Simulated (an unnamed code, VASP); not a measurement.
# MoS2: VASP beside the unnamed code

One calculation is typed for both programs; each brings its own data sets. How far apart do they land? The cell is taken from a series of runs on this material, whose earlier steps may have relaxed, scaled, displaced or heated it; both programs get it as it stands.

Main program and level: unnamed code; plane waves, with VASP 6.6.1 beside it; PBEsol.

**1. Starting point**

The cell holds 3 atoms: 1 Mo and 2 S. Its edges and angles: a = 3.141 Å, b = 3.259 Å, c = 30.000 Å, α = 90.0°, β = 90.0°, γ = 118.8°. Vacuum lies along c.

As a file:

```cif
data_structure
_symmetry_space_group_name_H-M 'P 1'
_symmetry_Int_Tables_number 1
_cell_length_a 3.1406
_cell_length_b 3.2591
_cell_length_c 30.0000
_cell_angle_alpha 90.000
_cell_angle_beta 90.000
_cell_angle_gamma 118.805
_cell_volume 269.07
loop_
_atom_site_label
_atom_site_type_symbol
_atom_site_fract_x
_atom_site_fract_y
_atom_site_fract_z
_atom_site_occupancy
Mo1 Mo 0.33495 0.66989 0.33333 1
S2 S 0.66586 0.33172 0.38439 1
S3 S 0.66586 0.33172 0.28228 1
```

**2. VASP: zone-centre phonons, PBEsol, pair 1**

Second derivatives magnify differences that forces hide, and they need a tight electronic threshold.

Lines of VASP's logs that name or quote its potential files are left out.

INCAR reads:

```
SYSTEM = MoS2
PREC = Accurate
ENCUT = 500
EDIFF = 1E-08
NELM = 120
ISMEAR = 0
SIGMA = 0.01
LREAL = .FALSE.
ALGO = Normal
GGA = PS
NBANDS = 19
LASPH = .TRUE.
LORBIT = 11
LWAVE = .FALSE.
LCHARG = .FALSE.
ISIF = 2
IBRION = 8
GGA_COMPAT = .FALSE.
EFERMI = MIDGAP
NELMDL = -8
KPAR = 2
```

POSCAR reads:

```
MoS2
1.0
    3.1406000642      0.0000000000      0.0000000000
   -1.5703000321      2.8558314107      0.0000000000
    0.0000000000      0.0000000000     30.0000000000
Mo S
1 2
Direct
    0.3349474004      0.6698948007      0.3333333333
    0.6658596332      0.3317192663      0.3843913740
    0.6658596332      0.3317192663      0.2822752926
```

KPOINTS reads:

```
Automatic mesh
0
Gamma
12 12 1
0 0 0
```

PAW data sets: Mo_sv and S (PBE family, release 64).

The run is started by

```console
mpirun -np 2 vasp_std
```

Numbers of over 12 decimals in the logs are rounded to 6 here.

The program printed:

```text
[banner, memory and clock lines left out]
running    2 mpi-ranks, on    1 nodes
 distrk:  each k-point on    1 cores,    2 groups
 distr:  one band on    1 cores,    1 groups

 POSCAR found type information on POSCAR MoS
 POSCAR found :  2 types and       3 ions
|                                                                             |
|               ----> ADVICE to this user running VASP <----                  |
|                                                                             |
|     You enforced a specific xc type in the INCAR file but a different       |
|     [... a line on the potential file left out ...]
|     I HOPE YOU KNOW WHAT YOU ARE DOING!                                     |
|                                                                             |

 LDA part: xc-table for (Slater+PW92), standard interpolation
 POSCAR, INCAR and KPOINTS ok, starting setup
 FFT: planning ... GRIDC
 FFT: planning ... GRID_SOFT
 FFT: planning ... GRID
 WAVECAR not read
 entering main loop
       N       E                     dE             d eps       ncg     rms          rms(c)
DAV:   1     0.148047906806E+03    0.14805E+03   -0.12664E+04  2306   0.995E+02
DAV:   2    -0.109827909729E+02   -0.15903E+03   -0.15474E+03  2293   0.212E+02
DAV:   3    -0.247239782988E+02   -0.13741E+02   -0.13684E+02  2263   0.575E+01
DAV:   4    -0.248952693050E+02   -0.17129E+00   -0.17078E+00  2191   0.724E+00
DAV:   5    -0.248986885254E+02   -0.34192E-02   -0.34187E-02  2181   0.985E-01
DAV:   6    -0.248988192109E+02   -0.13069E-03   -0.13068E-03  2211   0.175E-01
DAV:   7    -0.248988256506E+02   -0.64397E-05   -0.64396E-05  2209   0.345E-02
DAV:   8    -0.248988260020E+02   -0.35134E-06   -0.35126E-06  2248   0.746E-03    0.243E+01
DAV:   9    -0.237456425797E+02    0.11532E+01   -0.11813E+01  1745   0.209E+01    0.868E+00
DAV:  10    -0.235512686065E+02    0.19437E+00   -0.54860E+00  1783   0.135E+01    0.589E+00
DAV:  11    -0.233442064541E+02    0.20706E+00   -0.10767E+00  1858   0.632E+00    0.153E+00
DAV:  12    -0.233446882798E+02   -0.48183E-03   -0.39797E-02  2111   0.122E+00    0.817E-01
DAV:  13    -0.233408013553E+02    0.38869E-02   -0.21776E-02  1870   0.942E-01    0.153E-01
DAV:  14    -0.233405111715E+02    0.29018E-03   -0.75519E-04  1890   0.195E-01    0.587E-02
[...]
DAV:  23    -0.233408536080E+02   -0.83577E-05   -0.22612E-07  1850   0.129E-03    0.412E-04
DAV:  24    -0.233408569426E+02   -0.33346E-05   -0.72014E-08  1934   0.915E-04    0.521E-04
DAV:  25    -0.233408597067E+02   -0.27641E-05   -0.73176E-08  1787   0.746E-04    0.217E-04
DAV:  26    -0.233408602940E+02   -0.58729E-06   -0.36277E-09  1740   0.214E-04    0.124E-04
DAV:  27    -0.233408605435E+02   -0.24947E-06   -0.47595E-10  1471   0.101E-04    0.675E-05
DAV:  28    -0.233408606061E+02   -0.62643E-07    0.56642E-10  1219   0.486E-05    0.409E-05
DAV:  29    -0.233408606268E+02   -0.20691E-07    0.68948E-10  1126   0.378E-05    0.151E-05
DAV:  30    -0.233408606312E+02   -0.43437E-08    0.74120E-10  1051   0.197E-05
   1 F= -.23340861E+02 E0= -.23340861E+02  d E =0.000000E+00
 Linear response reoptimize wavefunctions to high precision
DAV:   1    -0.233408606327E+02   -0.15261E-08    0.78180E-10  1168   0.108E-05
DAV:   2    -0.233408606327E+02    0.30923E-10    0.78179E-10  1123   0.401E-06
 Linear response DOF=           6
 Linear response progress:
  Degree of freedom:   1/  6
       N       E                     dE             d eps       ncg     rms          rms(c)
RMM:   1    -0.767105615835E+00   -0.76711E+00    0.37393E+00  3083   0.202E+01
RMM:   2    -0.564684237562E+00    0.20242E+00   -0.27830E-01  4226   0.350E+00    0.197E-01
RMM:   3    -0.563679313987E+00    0.10049E-02   -0.80325E-03  5328   0.544E-01    0.107E-01
RMM:   4    -0.562454679514E+00    0.12246E-02   -0.56303E-04  6159   0.183E-01    0.364E-02
RMM:   5    -0.562297416827E+00    0.15726E-03    0.17183E-04  6433   0.540E-02    0.740E-03
RMM:   6    -0.562390216015E+00   -0.92799E-04    0.87337E-05  5875   0.188E-02    0.203E-03
RMM:   7    -0.562429172057E+00   -0.38956E-04    0.16697E-05  6187   0.778E-03    0.111E-03
RMM:   8    -0.562436910480E+00   -0.77384E-05    0.12817E-05  6289   0.349E-03    0.443E-04
RMM:   9    -0.562434929796E+00    0.19807E-05    0.73584E-06  6124   0.192E-03    0.152E-04
RMM:  10    -0.562438516296E+00   -0.35865E-05    0.35178E-06  5980   0.103E-03    0.615E-05
RMM:  11    -0.562440144775E+00   -0.16285E-05    0.25741E-06  6413   0.569E-04    0.272E-05
RMM:  12    -0.562440878391E+00   -0.73362E-06    0.22010E-06  6731   0.318E-04    0.160E-05
RMM:  13    -0.562441441545E+00   -0.56315E-06    0.26395E-07  6297   0.197E-04    0.657E-06
RMM:  14    -0.562441360876E+00    0.80669E-07    0.34766E-07  5847   0.121E-04    0.646E-06
RMM:  15    -0.562441498161E+00   -0.13728E-06   -0.33685E-08  6292   0.820E-05    0.470E-06
RMM:  16    -0.562441614011E+00   -0.11585E-06    0.47192E-09  6242   0.613E-05    0.177E-06
RMM:  17    -0.562441652544E+00   -0.38533E-07   -0.95544E-08  6665   0.451E-05    0.168E-06
RMM:  18    -0.562441729389E+00   -0.76845E-07   -0.35388E-08  6192   0.398E-05    0.884E-07
RMM:  19    -0.562441716268E+00    0.13121E-07   -0.24102E-08  5588   0.324E-05    0.191E-07
RMM:  20    -0.562441718021E+00   -0.17535E-08   -0.33822E-08  4729   0.290E-05    0.337E-07
[...]
RMM:   2    -0.756005775521E+00    0.19822E+00   -0.28734E-01  2462   0.333E+00    0.196E-01
RMM:   3    -0.754520031371E+00    0.14857E-02   -0.67177E-03  2839   0.526E-01    0.120E-01
RMM:   4    -0.753237641251E+00    0.12824E-02   -0.69957E-04  3299   0.168E-01    0.609E-02
RMM:   5    -0.752833856903E+00    0.40378E-03    0.31650E-05  3649   0.532E-02    0.102E-02
RMM:   6    -0.752908449852E+00   -0.74593E-04   -0.40677E-05  3022   0.164E-02    0.464E-03
RMM:   7    -0.752937678882E+00   -0.29229E-04   -0.45661E-07  3164   0.651E-03    0.207E-03
RMM:   8    -0.752952153530E+00   -0.14475E-04   -0.15152E-06  3441   0.276E-03    0.813E-04
RMM:   9    -0.752954191408E+00   -0.20379E-05   -0.42707E-06  3508   0.944E-04    0.237E-04
RMM:  10    -0.752954284689E+00   -0.93280E-07   -0.15640E-06  3392   0.431E-04    0.110E-04
RMM:  11    -0.752954003492E+00    0.28120E-06   -0.14214E-06  3021   0.333E-04    0.809E-05
RMM:  12    -0.752953548033E+00    0.45546E-06   -0.41822E-07  3171   0.187E-04    0.542E-05
RMM:  13    -0.752953644950E+00   -0.96917E-07   -0.26405E-07  3116   0.177E-04    0.160E-05
RMM:  14    -0.752953729757E+00   -0.84807E-07   -0.15933E-07  3184   0.926E-05    0.703E-06
RMM:  15    -0.752953740771E+00   -0.11014E-07   -0.10778E-07  3248   0.648E-05    0.559E-06
RMM:  16    -0.752953734809E+00    0.59625E-08   -0.26387E-08  3261   0.464E-05    0.305E-06
 first order change of Fermi-energy   0.22235E-04
 force on displaced ion       1 direction 3 :  -0.000  -0.002 -29.802
 Linear response progress:
  Degree of freedom:   4/  6
       N       E                     dE             d eps       ncg     rms          rms(c)
RMM:   1    -0.105217004186E+00   -0.10522E+00   -0.12408E-01  6942   0.177E+00
RMM:   2    -0.910480450124E-01    0.14169E-01   -0.11696E-02  4707   0.551E-01    0.124E-01
RMM:   3    -0.913961594793E-01   -0.34811E-03   -0.50151E-04  4805   0.124E-01    0.706E-02
RMM:   4    -0.916320150746E-01   -0.23586E-03   -0.66336E-05  4916   0.487E-02    0.139E-02
RMM:   5    -0.916151003299E-01    0.16915E-04   -0.39039E-06  5229   0.105E-02    0.569E-03
RMM:   6    -0.915951547851E-01    0.19946E-04   -0.23072E-07  5057   0.390E-03    0.186E-03
RMM:   7    -0.916042153163E-01   -0.90605E-05   -0.88634E-08  4966   0.135E-03    0.506E-04
RMM:   8    -0.916038637325E-01    0.35158E-06   -0.81645E-08  5343   0.343E-04    0.142E-04
RMM:   9    -0.916032385307E-01    0.62520E-06    0.65302E-09  5131   0.119E-04    0.410E-05
RMM:  10    -0.916029956000E-01    0.24293E-06   -0.60104E-08  5077   0.793E-05    0.146E-05
RMM:  11    -0.916031052820E-01   -0.10968E-06   -0.54579E-08  5444   0.464E-05    0.473E-06
RMM:  12    -0.916031362037E-01   -0.30922E-07    0.16378E-08  5443   0.369E-05    0.107E-06
RMM:  13    -0.916031365840E-01   -0.38031E-09    0.16380E-08  5108   0.318E-05    0.565E-07
 first order change of Fermi-energy  -0.28885E-03
 force on displaced ion       2 direction 1 :  -9.776  -0.001   0.000
 Linear response progress:
  Degree of freedom:   5/  6
       N       E                     dE             d eps       ncg     rms          rms(c)
RMM:   1    -0.107876496288E+00   -0.10788E+00   -0.12656E-01  4021   0.178E+00
RMM:   2    -0.930924876364E-01    0.14784E-01   -0.11914E-02  2715   0.553E-01    0.127E-01
RMM:   3    -0.934407581628E-01   -0.34827E-03   -0.44927E-04  2806   0.125E-01    0.722E-02
RMM:   4    -0.936796654643E-01   -0.23891E-03   -0.67632E-05  2857   0.508E-02    0.165E-02
RMM:   5    -0.936711290197E-01    0.85364E-05   -0.87296E-06  2747   0.164E-02    0.102E-02
RMM:   6    -0.936520981270E-01    0.19031E-04   -0.11027E-06  2684   0.835E-03    0.325E-03
RMM:   7    -0.936471157842E-01    0.49823E-05   -0.13172E-07  3054   0.281E-03    0.155E-03
RMM:   8    -0.936541256828E-01   -0.70099E-05   -0.29111E-08  2767   0.108E-03    0.419E-04
RMM:   9    -0.936545422503E-01   -0.41657E-06    0.28638E-08  3081   0.326E-04    0.846E-05
RMM:  10    -0.936539472009E-01    0.59505E-06    0.10387E-08  2908   0.121E-04    0.271E-05
RMM:  11    -0.936537556011E-01    0.19160E-06    0.85218E-09  3142   0.703E-05    0.114E-05
RMM:  12    -0.936538349791E-01   -0.79378E-07    0.13927E-08  2992   0.405E-05    0.498E-06
RMM:  13    -0.936538122657E-01    0.22713E-07    0.40835E-08  2940   0.371E-05    0.235E-06
RMM:  14    -0.936538241086E-01   -0.11843E-07    0.80028E-08  2845   0.319E-05    0.144E-06
RMM:  15    -0.936538277310E-01   -0.36223E-08    0.45623E-08  3076   0.355E-05    0.116E-06
 first order change of Fermi-energy  -0.49772E-01
 force on displaced ion       2 direction 2 :   0.000  -9.215   0.753
 Linear response progress:
  Degree of freedom:   6/  6
       N       E                     dE             d eps       ncg     rms          rms(c)
RMM:   1    -0.171089092890E+00   -0.17109E+00   -0.11664E-01  4095   0.185E+00
RMM:   2    -0.154288935450E+00    0.16800E-01   -0.14570E-02  2764   0.601E-01    0.335E-01
RMM:   3    -0.154374633737E+00   -0.85698E-04   -0.11416E-03  2623   0.180E-01    0.245E-01
RMM:   4    -0.154545024010E+00   -0.17039E-03   -0.39373E-04  2567   0.113E-01    0.550E-02
RMM:   5    -0.154501677606E+00    0.43346E-04   -0.16671E-04  2546   0.785E-02    0.271E-02
RMM:   6    -0.154520505454E+00   -0.18828E-04   -0.11262E-05  2735   0.212E-02    0.592E-03
RMM:   7    -0.154524530371E+00   -0.40249E-05   -0.85959E-07  2991   0.548E-03    0.294E-03
RMM:   8    -0.154527855282E+00   -0.33249E-05   -0.28007E-08  2854   0.146E-03    0.115E-03
RMM:   9    -0.154530832421E+00   -0.29771E-05   -0.14789E-08  2723   0.878E-04    0.467E-04
RMM:  10    -0.154533405716E+00   -0.25733E-05   -0.21388E-08  2945   0.461E-04    0.185E-04
RMM:  11    -0.154536287618E+00   -0.28819E-05   -0.60460E-08  2830   0.481E-04    0.188E-04
RMM:  12    -0.154537729926E+00   -0.14423E-05   -0.37361E-08  2923   0.283E-04    0.637E-05
RMM:  13    -0.154538646334E+00   -0.91641E-06   -0.70483E-08  2920   0.189E-04    0.356E-05
RMM:  14    -0.154538794746E+00   -0.14841E-06   -0.57736E-08  3079   0.142E-04    0.332E-05
RMM:  15    -0.154538811545E+00   -0.16799E-07    0.40162E-08  3092   0.111E-04    0.803E-06
RMM:  16    -0.154538837017E+00   -0.25472E-07   -0.23469E-08  3096   0.650E-05    0.607E-06
RMM:  17    -0.154538865028E+00   -0.28011E-07   -0.49760E-08  3103   0.547E-05    0.428E-06
RMM:  18    -0.154538863480E+00    0.15481E-08   -0.50071E-08  3042   0.463E-05    0.237E-06
 first order change of Fermi-energy   0.23524E+00
 force on displaced ion       2 direction 3 :   0.000   0.752 -16.994
 Linear response finished
```

Parts of OUTCAR (step 2):

```text
ion  position               nearest neighbor table
   1  0.335  0.670  0.333-   3 2.40   3 2.40   2 2.40   2 2.40   3 2.43   2 2.43
   2  0.666  0.332  0.384-   1 2.40   1 2.40   1 2.43
   3  0.666  0.332  0.282-   1 2.40   1 2.40   1 2.43

  LATTYP: Found a base centered orthorhombic cell.
 ALAT       =     3.1406000642
 B/A-ratio  =     1.8186533480
 C/A-ratio  =     9.5523146490

 Subroutine GETGRP returns: Found  4 space group operations
 (whereof  2 operations were pure point group operations)

The static configuration has the point symmetry C_1h.
 The point group associated with its full space group is C_2v.

 Found     43 irreducible k-points:

   k-points           NKPTS =     43   k-points in BZ     NKDIM =     43   number of bands    NBANDS=     19

   dimension x,y,z NGX =    24 NGY =   24 NGZ =  224
   dimension x,y,z NGXF=    48 NGYF=   48 NGZF=  448

   ENCUT  =  500.0 eV  36.75 Ry    6.06 a.u.   5.73  5.94 54.70*2*pi/ulx,y,z

   NELECT =      26.0000    total number of electrons

 k-points in reciprocal lattice and weights: Automatic mesh
   0.00000000  0.00000000  0.00000000       0.007
   0.08333333 -0.00000000  0.00000000       0.028
   0.16666667  0.00000000  0.00000000       0.028
   0.25000000  0.00000000  0.00000000       0.028
   0.33333333 -0.00000000  0.00000000       0.028
   0.41666667  0.00000000  0.00000000       0.028
   0.50000000  0.00000000  0.00000000       0.014
   0.00000000  0.08333333  0.00000000       0.014
   0.08333333  0.08333333  0.00000000       0.028
[...]
0.16666667  0.41666667  0.00000000       0.014
   0.00000000  0.50000000  0.00000000       0.007

 average (electrostatic) potential at core
       1 -84.8132       2 -94.6951       3 -94.6951

  Total       -0.8334100     -3.3767070     -0.0191912      0.0000000      0.0000000      0.0000000
  in kB       -4.9625262    -20.1065475     -0.1142735      0.0000000      0.0000000      0.0000000
  external PRESSURE =      -8.3944491 kB  Pullay stress =       0.0000000 kB

  energy-cutoff  :      500.00
  volume of cell :      269.07
      direct lattice vectors                 reciprocal lattice vectors
     3.140600064  0.000000000  0.000000000     0.318410488  0.175080363  0.000000000
    -1.570300032  2.855831411  0.000000000     0.000000000  0.350160726  0.000000000
     0.000000000  0.000000000 30.000000000     0.000000000  0.000000000  0.033333333

 POSITION                                       TOTAL-FORCE (eV/Angst)
 -----------------------------------------------------------------------------------
      0.00000      1.91311     10.00000         0.000000     -0.001031     -0.000000
      1.57030      0.94733     11.53174         0.000000      0.000516      0.001352
      1.57030      0.94733      8.46826         0.000000      0.000516     -0.001352
 -----------------------------------------------------------------------------------
    total drift:                               -0.000001     -0.000178      0.000041

 Eigenvectors and eigenvalues of the dynamical matrix
 ----------------------------------------------------

   1 f  =   13.788062 THz    86.632948 2PiTHz  459.920237 cm-1    57.022816 meV
             X         Y         Z           dx          dy          dz
      0.000000  1.913107 10.000000    -0.000000    0.000000   -0.631401
      1.570300  0.947334 11.531741     0.000000   -0.048660    0.546167
      1.570300  0.947334  8.468259     0.000000    0.048660    0.546167

   2 f  =   12.126066 THz    76.190317 2PiTHz  404.482011 cm-1    50.149355 meV
             X         Y         Z           dx          dy          dz
      0.000000  1.913107 10.000000    -0.000000    0.153572   -0.000000
      1.570300  0.947334 11.531741     0.000000   -0.132576    0.686026
      1.570300  0.947334  8.468259     0.000000   -0.132576   -0.686026

   3 f  =   11.372842 THz    71.457675 2PiTHz  379.357179 cm-1    47.034275 meV
             X         Y         Z           dx          dy          dz
      0.000000  1.913107 10.000000    -0.632744    0.000000    0.000000
      1.570300  0.947334 11.531741     0.547556   -0.000000   -0.000000
      1.570300  0.947334  8.468259     0.547556   -0.000000    0.000000

   4 f  =   10.943669 THz    68.761097 2PiTHz  365.041489 cm-1    45.259356 meV
             X         Y         Z           dx          dy          dz
      0.000000  1.913107 10.000000     0.000000    0.614076    0.000000
      1.570300  0.947334 11.531741    -0.000000   -0.531118   -0.171373
      1.570300  0.947334  8.468259    -0.000000   -0.531118    0.171373

   5 f  =    8.453683 THz    53.116055 2PiTHz  281.984503 cm-1    34.961607 meV
             X         Y         Z           dx          dy          dz
      0.000000  1.913107 10.000000    -0.000000    0.000000    0.000000
      1.570300  0.947334 11.531741     0.707107   -0.000000   -0.000000
      1.570300  0.947334  8.468259    -0.707107    0.000000   -0.000000

   6 f  =    8.194874 THz    51.489915 2PiTHz  273.351588 cm-1    33.891262 meV
             X         Y         Z           dx          dy          dz
      0.000000  1.913107 10.000000     0.000000    0.000000   -0.043459
      1.570300  0.947334 11.531741     0.000000    0.705431    0.037728
      1.570300  0.947334  8.468259    -0.000000   -0.705431    0.037728

   7 f/i=    0.001543 THz     0.009692 2PiTHz    0.051453 cm-1     0.006379 meV
             X         Y         Z           dx          dy          dz
      0.000000  1.913107 10.000000     0.000000    0.000000    0.774238
      1.570300  0.947334 11.531741     0.000000   -0.000086    0.447524
      1.570300  0.947334  8.468259     0.000000    0.000086    0.447524

   8 f/i=    0.002648 THz     0.016641 2PiTHz    0.088343 cm-1     0.010953 meV
             X         Y         Z           dx          dy          dz
      0.000000  1.913107 10.000000    -0.000000    0.774162   -0.000000
      1.570300  0.947334 11.531741    -0.000000    0.447590   -0.000153
      1.570300  0.947334  8.468259    -0.000000    0.447590    0.000153

   9 f/i=    0.003249 THz     0.020414 2PiTHz    0.108373 cm-1     0.013437 meV
             X         Y         Z           dx          dy          dz
      0.000000  1.913107 10.000000     0.774361    0.000000   -0.000000
      1.570300  0.947334 11.531741     0.447417    0.000000   -0.000000
      1.570300  0.947334  8.468259     0.447417    0.000000   -0.000000

 ELASTIC MODULI CONTR FROM IONIC RELAXATION (kBar)
 Direction    XX          YY          ZZ          XY          YZ          ZX
 --------------------------------------------------------------------------------
 XX         -62.6015    -54.1749   -171.0205      0.0000      0.0000     -0.0000
 YY         -54.1749    -69.8618   -186.7861     -0.0000      0.0000     -0.0000
 ZZ        -171.0205   -186.7861   -532.6753     -0.0000      0.0000     -0.0000
 XY           0.0000     -0.0000     -0.0000    -12.4625      0.0000      0.0000
 YZ           0.0000      0.0000      0.0000      0.0000   -269.9259     -0.0000
 ZX          -0.0000     -0.0000     -0.0000      0.0000     -0.0000   -234.1498
 --------------------------------------------------------------------------------
```

This run has no spin polarisation, so a moment on Mo, if there is one, isn't seen.

(Continued in part 2 of 2.)

[Lines on the potential files, build, host, timing and source positions are cut from VASP's logs without a mark.]

[Logs are printed without paths, hosts, clocks, repeated set-up lines and the standing remarks that a program may print on its own settings, such as how far it seeks lower states.]

[Hosts, paths, dates, database ids (printed as entryN), source tags and the programs' standing remarks are cut or masked in the printed files.]

[VASP runs that did not converge can be left out without a line of their own.]
